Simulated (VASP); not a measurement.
CuW3: single point with PBE

CuW3:

```xyz
4
Lattice="0.0000 3.2630 3.2630 3.2630 0.0000 3.2630 3.2630 3.2630 0.0000" Properties=species:S:1:pos:R:3 pbc="T T T"
Cu    0.0000    0.0000    0.0000
W     3.2630    3.2630    3.2630
W     1.6315    1.6315    1.6315
W     4.8945    4.8945    4.8945
```

The cell was built by a generator and needn't be a form met in nature.

```json
{
 "Program": "VASP 6.6.1",
 "Task": "single point",
 "Functional": "PBE",
 "Potentials or basis": "VASP PAW PBE potentials, release 64 (Cu, W_sv)",
 "Cutoff": "520 eV",
 "k mesh": "6 × 6 × 6",
 "Occupations": "gaussian, width 0.1 eV",
 "Spin": "no spin polarisation"
}
```

- Pressure: -24.1 GPa
- Band gap on the k mesh: none (metal or under the smearing width)

Levels at points of the mesh, in eV from the Fermi level:
```
           k point  band 22  band 23  band 24  band 25  band 26  band 27  band 28  band 29  band 30  band 31
(0.00, 0.00, 0.00)    -1.75    -1.75    -1.41    -1.41    -1.41     2.57     2.57     2.57     2.72     2.72
(0.50, 0.00, 0.00)    -2.57    -2.24    -2.24    -0.60    -0.60     0.30     0.39     0.39     2.43     2.43
(0.50, 0.50, 0.00)    -1.89    -1.71    -1.71    -0.38    -0.38     0.42     0.47     0.47     1.62     2.06
```

Wall time 32 s on 1 thread of Intel(R) Xeon(R) Platinum 8488C (Sapphire Rapids), with other jobs on the host, peak memory 0.22 GiB.

Caveat: so large a pressure means that the cell lies far from this level's equilibrium, or that cutoff or potentials fall short. The run has no spin-orbit coupling, so splittings on W are missing.
